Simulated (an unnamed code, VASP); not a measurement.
# Zn4H8Se5 (H-capped ZnSe nanowire along [110]): VASP beside the unnamed code

Wanted: the spread between two codes on one cell, functional and k mesh. The cell is taken from a series of runs on this material, whose earlier steps may have relaxed, scaled, displaced or heated it; both programs get it as it stands.

Program: the unnamed code. Level of theory: plane waves, with VASP 6.6.1 beside it; PBEsol. Results are calculated unless marked as measured.

## (1) Set-up

The cell holds 68 atoms: 20 Se, 16 Zn and 32 H. Cell: a = 19.199 Å, b = 19.547 Å, c = 8.016 Å, α = 90.0°, β = 90.0°, γ = 90.0°. It derives from ZnSe (zinc-blende). As first built, before any earlier steps moved the atoms or strained the cell (in the runner's words): square section of size parameter 5.53 A cut from zinc-blende ZnSe (a = 5.668 A) along [110], 2 periods, broken bonds capped with H. Vacuum lies along a and b. The structure's axis is c.

## (2) the unnamed code: single point, PBEsol

The unnamed code runs on its default PAW (the set named soft_2) files.

With cell and atoms fixed, the geometry can't cause a difference; cores, projectors, grids and the points listed under the comparison can.

File input.yaml:

```yaml
crystal:
  lattice:
    - [19.19941, 0.0, 0.0]
    - [0.0, 19.5469, 0.0]
    - [0.0, 0.0, 8.01576]
  atoms:
    - { symbol: Se, position: [0.27792, 0.39645, 0.99856] }
    - { symbol: Se, position: [0.27729, 0.3974, 0.49805] }
    - { symbol: Se, position: [0.27804, 0.60112, 0.00443] }
    - { symbol: Se, position: [0.27908, 0.60186, 0.50086] }
    - { symbol: Zn, position: [0.35183, 0.29542, 0.99484] }
    - { symbol: Se, position: [0.42556, 0.29422, 0.24853] }
    - { symbol: Zn, position: [0.49881, 0.39809, 0.24679] }
    - { symbol: Se, position: [0.57373, 0.39718, 0.99759] }
    - { symbol: Zn, position: [0.35369, 0.29425, 0.49969] }
    - { symbol: Se, position: [0.42648, 0.29566, 0.75052] }
    - { symbol: Zn, position: [0.50028, 0.39724, 0.74778] }
    - { symbol: Se, position: [0.57307, 0.39646, 0.50168] }
    - { symbol: Zn, position: [0.35399, 0.49913, 0.00026] }
    - { symbol: Se, position: [0.42603, 0.49983, 0.2502] }
    - { symbol: Zn, position: [0.50014, 0.60331, 0.24903] }
    - { symbol: Se, position: [0.57485, 0.60259, 0.00155] }
    - { symbol: Zn, position: [0.35164, 0.50074, 0.49738] }
    - { symbol: Se, position: [0.42812, 0.49981, 0.7469] }
    - { symbol: Zn, position: [0.49974, 0.60408, 0.75365] }
    - { symbol: Se, position: [0.57369, 0.60256, 0.50333] }
    - { symbol: Zn, position: [0.35184, 0.70359, 0.99951] }
    - { symbol: Se, position: [0.42596, 0.70528, 0.25026] }
    - { symbol: Zn, position: [0.35217, 0.70482, 0.50088] }
    - { symbol: Se, position: [0.42589, 0.70392, 0.75232] }
    - { symbol: Zn, position: [0.64564, 0.29594, 0.00087] }
    - { symbol: Se, position: [0.72061, 0.2932, 0.24778] }
    - { symbol: Zn, position: [0.64792, 0.29636, 0.50124] }
    - { symbol: Se, position: [0.72022, 0.29581, 0.75601] }
    - { symbol: Zn, position: [0.64612, 0.50071, 0.00058] }
    - { symbol: Se, position: [0.71979, 0.5023, 0.25028] }
    - { symbol: Zn, position: [0.64873, 0.50137, 0.49934] }
    - { symbol: Se, position: [0.72137, 0.50109, 0.7543] }
    - { symbol: Zn, position: [0.6471, 0.70455, 0.99706] }
    - { symbol: Se, position: [0.72191, 0.70375, 0.25483] }
    - { symbol: Zn, position: [0.64779, 0.70574, 0.50168] }
    - { symbol: Se, position: [0.72298, 0.70441, 0.74933] }
    - { symbol: H, position: [0.23457, 0.3979, 0.14883] }
    - { symbol: H, position: [0.23501, 0.39706, 0.8536] }
    - { symbol: H, position: [0.23571, 0.39636, 0.35241] }
    - { symbol: H, position: [0.23395, 0.39747, 0.64806] }
    - { symbol: H, position: [0.23274, 0.60175, 0.84947] }
    - { symbol: H, position: [0.23382, 0.60438, 0.15137] }
    - { symbol: H, position: [0.23497, 0.60372, 0.65237] }
    - { symbol: H, position: [0.23476, 0.60533, 0.35103] }
    - { symbol: H, position: [0.3062, 0.23133, 0.99582] }
    - { symbol: H, position: [0.47105, 0.23329, 0.25167] }
    - { symbol: H, position: [0.30632, 0.2288, 0.49839] }
    - { symbol: H, position: [0.46939, 0.23481, 0.74984] }
    - { symbol: H, position: [0.30524, 0.77015, 0.00017] }
    - { symbol: H, position: [0.4715, 0.76849, 0.24878] }
    - { symbol: H, position: [0.30561, 0.77194, 0.50324] }
    - { symbol: H, position: [0.47028, 0.76555, 0.74967] }
    - { symbol: H, position: [0.60101, 0.23114, 0.99932] }
    - { symbol: H, position: [0.76439, 0.3573, 0.25001] }
    - { symbol: H, position: [0.76528, 0.233, 0.25403] }
    - { symbol: H, position: [0.60079, 0.2307, 0.50216] }
    - { symbol: H, position: [0.7669, 0.23356, 0.74567] }
    - { symbol: H, position: [0.76495, 0.35707, 0.74834] }
    - { symbol: H, position: [0.76641, 0.56121, 0.24874] }
    - { symbol: H, position: [0.76613, 0.43982, 0.24993] }
    - { symbol: H, position: [0.76632, 0.43919, 0.74981] }
    - { symbol: H, position: [0.76618, 0.56024, 0.75074] }
    - { symbol: H, position: [0.60317, 0.76813, 0.00146] }
    - { symbol: H, position: [0.76538, 0.64392, 0.25246] }
    - { symbol: H, position: [0.76582, 0.76662, 0.24795] }
    - { symbol: H, position: [0.60153, 0.76922, 0.50175] }
    - { symbol: H, position: [0.76622, 0.64533, 0.7546] }
    - { symbol: H, position: [0.7653, 0.76744, 0.74666] }
kpoints:
  mp_grid: { grid: [1, 1, 2] }
hamiltonian:
  xc: pbesol
scf:
  occupations: { method: gaussian, width: 0.05 }
output:
  forces: true
  populations: true
  dos:
    method: { smearing: { sigma: 0.1 } }
    de: 0.1
    projected:
      site_lists:
        H: [H]
        Se: [Se]
        Zn: [Zn]
        wire: [0, 1, 2, 3, 4, 5, 6, 7, 8, 9, 10, 11, 12, 13, 14, 15, 16, 17, 18, 19, 20, 21, 22, 23, 24, 25, 26, 27, 28, 29, 30, 31, 32, 33, 34, 35]
        hydrogen: [36, 37, 38, 39, 40, 41, 42, 43, 44, 45, 46, 47, 48, 49, 50, 51, 52, 53, 54, 55, 56, 57, 58, 59, 60, 61, 62, 63, 64, 65, 66, 67]
  eigenvalues: true
  write_density: true
  write_potential: true
  volumetric_format: npy
```

Run with:

```sh
$ dft run input.yaml --threads 8 --pin off --max-ram 15872MiB --backend cpu --events-out ev --progress --plain --runs-dir out
```

Numbers of over 12 decimals in the logs are rounded to 6 here.

The log of the run:

```text
Engine: dft, aarch64-unknown-linux-gnu
Pseudopotentials: kind: paw
Pseudopotential: Se, paw, valence charge 16, recommended cutoff 420 eV (normal), Se.paw
Pseudopotential: Zn, paw, valence charge 12, recommended cutoff 420 eV (normal), Zn.paw
Pseudopotential: H, paw, valence charge 1, recommended cutoff 420 eV (normal), H.paw
Functional definition: PBEsol
  exchange = pbesol_x
  correlation = pbesol_c
Crystal: 68 atoms, lattice volume = 3008.226 Å³
Basis set: ecut = 420 eV, 58815 PW (Γ), exchange–correlation on 270×270×108 points (8 copies of the dense FFT grid, shifted against one another)
Bands: 340, of which v1, the nominal top of the filled ones, is band 272 counted from 1 (271 counted from 0)
Symmetry: 1 space group operations
Space group: P1 (ITA 1), of the structure as read, at distance tolerance 1.4e-4 Å
k-points: 2
Non-local potential: Se, projectors of the file, l = 0: 2, l = 1: 2, l = 2: 3, l = 3: 1
Non-local potential: Zn, projectors of the file, l = 0: 2, l = 1: 2, l = 2: 3, l = 3: 1
Non-local potential: H, projectors of the file, l = 0: 2, l = 1: 1
PAW form: soft (Blöchl's): semilocal exchange-correlation on the pseudo side does not see the compensation charge
PAW frozen core: Se, regenerated for the run's functional, and the local potential with it (the file was generated under x = pbe(κ = 0.804, μ = 0.219515), c = pbe(β = 0.066725))
PAW frozen core: Zn, regenerated for the run's functional, and the local potential with it (the file was generated under x = pbe(κ = 0.804, μ = 0.219515), c = pbe(β = 0.066725))
PAW one-centre angular grid: Se, 590 points (default); XC on 64 Gauss nodes
PAW one-centre angular grid: Zn, 590 points (default); XC on 64 Gauss nodes
PAW one-centre angular grid: H, 110 points (default); XC on 64 Gauss nodes
Initial density: superposition of atomic densities (neutral atoms: chi_scale 0, normalization atom), corrected by the library's trained network
Initial wavefunctions: pseudopotential atomic-orbital guess
Functional: x = pbesol(κ = 0.804, μ = 0.123457), c = pbesol(β = 0.046)
SCF iter   1: F=—  HF=-161467.885861 eV  |F-HF|=—  |Δ(HF+E_count)|=         —  Δρ=7.05e-3  dr2=6.78e0  ethr=1.77e-3  ⟨swp⟩=7.5  Hψ=2884  notcnv=0  defer=67
preconditioner: auto → LDOS  [insulator: Δε(μ)=0.131 eV  Ē_g=10.461 eV  σ=0.050 eV  W_gap=0.94  n_scr=432 (ndim 8)  ℏωp=12.6 eV  f_vac=0.619  D(μ)=4.08/eV (n_scr^D=8)  ε∞_Penn≈2.4  β→1.0]
SCF iter   2: F=—  HF=-161467.513882 eV  |F-HF|=—  |Δ(HF+E_count)|=   3.72e-1  Δρ=6.46e-3  dr2=4.52e0  ethr=1.25e-3  ⟨swp⟩=3.0  Hψ=1104  notcnv=0  defer=125
SCF iter   3: F=—  HF=-161466.819655 eV  |F-HF|=—  |Δ(HF+E_count)|=   6.94e-1  Δρ=2.93e-3  dr2=5.00e-1  ethr=8.30e-4  ⟨swp⟩=3.0  Hψ=1070  notcnv=0  defer=122
SCF iter   4: F=—  HF=-161466.736535 eV  |F-HF|=—  |Δ(HF+E_count)|=   8.31e-2  Δρ=1.36e-3  dr2=7.89e-2  ethr=9.18e-5  ⟨swp⟩=2.5  Hψ=873  notcnv=0  defer=122
SCF iter   5: F=—  HF=-161466.720618 eV  |F-HF|=—  |Δ(HF+E_count)|=   1.59e-2  Δρ=4.29e-4  dr2=2.74e-2  ethr=1.45e-5  ⟨swp⟩=2.0  Hψ=958  notcnv=0  defer=122
SCF iter   6: F=—  HF=-161466.720412 eV  |F-HF|=—  |Δ(HF+E_count)|=   2.06e-4  Δρ=2.72e-4  dr2=5.24e-3  ethr=5.03e-6  ⟨swp⟩=2.0  Hψ=565  notcnv=0  defer=122
SCF iter   7: F=—  HF=-161466.720302 eV  |F-HF|=—  |Δ(HF+E_count)|=   1.10e-4  Δρ=1.69e-4  dr2=1.35e-3  ethr=9.63e-7  ⟨swp⟩=2.0  Hψ=885  notcnv=0  defer=122
SCF iter   8: F=—  HF=-161466.720056 eV  |F-HF|=—  |Δ(HF+E_count)|=   2.46e-4  Δρ=8.70e-5  dr2=4.35e-4  ethr=2.49e-7  ⟨swp⟩=2.5  Hψ=859  notcnv=0  defer=122
SCF iter   9: F=—  HF=-161466.719999 eV  |F-HF|=—  |Δ(HF+E_count)|=   5.70e-5  Δρ=3.29e-5  dr2=8.04e-5  ethr=7.99e-8  ⟨swp⟩=2.0  Hψ=872  notcnv=0  defer=122
SCF iter  10: F=—  HF=-161466.720571 eV  |F-HF|=—  |Δ(HF+E_count)|=   5.72e-4  Δρ=1.76e-5  dr2=1.71e-5  ethr=1.48e-8  ⟨swp⟩=2.0  Hψ=932  notcnv=0  defer=122
SCF iter  11: F=—  HF=-161466.720572 eV  |F-HF|=—  |Δ(HF+E_count)|=   8.20e-7  Δρ=1.33e-5  dr2=6.60e-6  ethr=3.14e-9  ⟨swp⟩=2.0  Hψ=874  notcnv=0  defer=122
SCF iter  12: F=—  HF=-161466.720571 eV  |F-HF|=—  |Δ(HF+E_count)|=   7.96e-7  Δρ=5.55e-6  dr2=2.05e-6  ethr=1.21e-9  ⟨swp⟩=2.0  Hψ=862  notcnv=0  defer=122
SCF iter  13: F=—  HF=-161466.720571 eV  |F-HF|=—  |Δ(HF+E_count)|=   6.11e-8  Δρ=2.95e-6  dr2=6.02e-7  ethr=3.76e-10  ⟨swp⟩=2.0  Hψ=863  notcnv=0  defer=122
SCF iter  14: F=—  HF=-161466.720571 eV  |F-HF|=—  |Δ(HF+E_count)|=   3.79e-8  Δρ=1.60e-6  dr2=1.27e-7  ethr=1.11e-10  ⟨swp⟩=2.0  Hψ=874  notcnv=0  defer=122
SCF iter  15: F=-161466.720571 eV  HF=-161466.720571 eV  |F-HF|=2.83e-8  |Δ(HF+E_count)|=   5.62e-9  Δρ=9.32e-7  dr2=5.20e-8  ethr=1.84e-11  ⟨swp⟩=24.5  Hψ=5876  notcnv=0
SCF 1 converged in 15 iterations: F = -161466.720571 eV  dr2 = 5.20e-8
  greatest PAW one-centre occupation: 1.000 electrons in one spin orbital (limit 2), on the Se atom at site 1 (counted from 0), in its partial waves of l = 2
[...]
atom  62  H      1.37734845     2.86156857     0.00311653
  atom  63  H     -0.27046755     0.70328043     0.01019333
  atom  64  H      1.59043865    -2.35119328    -0.02963899
  atom  65  H      0.43837407     0.88456943     0.00713221
  atom  66  H     -0.07964911     0.42323588     0.02428678
  atom  67  H      1.74691307    -2.53185316     0.02919973
  atom  68  H      0.65724901     1.18691954    -0.00279429
  max |Σ_I F_I| component: 8.67e-5 eV/Å
--- Band table (eV) ---
  k-point 0: bands = [... 268 lower, -0.5146, -0.2487, 0.2258, 0.2636, 0.5488, 0.6490, 0.6554, 0.8077, ... 64 higher]
  k-point 1: bands = [... 268 lower, 0.4894, 0.4956, 0.8808, 0.9506, 0.9817, 1.0070, 1.0305, 1.0642, ... 64 higher]
--- Löwdin populations: 68 sites ---
  site symbol       q [e]
     0     Se     16.2382
     1     Se     16.2347
     2     Se     16.2739
     3     Se     16.2670
     4     Zn     10.8128
     5     Se     16.5971
     6     Zn     10.8330
     7     Se     17.0267
     8     Zn     10.8253
     9     Se     16.5887
    10     Zn     10.8168
    11     Se     17.0365
    12     Zn     10.8045
    13     Se     17.0040
    14     Zn     10.8352
    15     Se     17.0304
    16     Zn     10.7948
    17     Se     17.0054
    18     Zn     10.8203
    19     Se     17.0358
    20     Zn     10.8207
    21     Se     16.5988
    22     Zn     10.8254
    23     Se     16.5925
[...]
60      H      1.0446
    61      H      1.0061
    62      H      1.5001
    63      H      0.9574
    64      H      0.9387
    65      H      1.4963
    66      H      0.9517
    67      H      0.9411
  spilling = 0.009583 (of n_electrons = 544.000000)
```

Elapsed: 74 s, on 8 threads of Arm Neoverse V1, shared host.

The column dr2 measures how far the density is from self-consistency, as an energy; F and HF (Harris–Foulkes) agree once it is small.

(Part 1 of 2 ends here.)

[Lines on the potential files, build, host, timing and source positions are cut from VASP's logs without a mark.]

[Logs are printed without paths, hosts, clocks, repeated set-up lines and the standing remarks that a program may print on its own settings, such as how far it seeks lower states.]

[Hosts, paths, dates, database ids (printed as entryN), source tags and the programs' standing remarks are cut or masked in the printed files.]

[VASP runs that did not converge can be left out without a line of their own.]
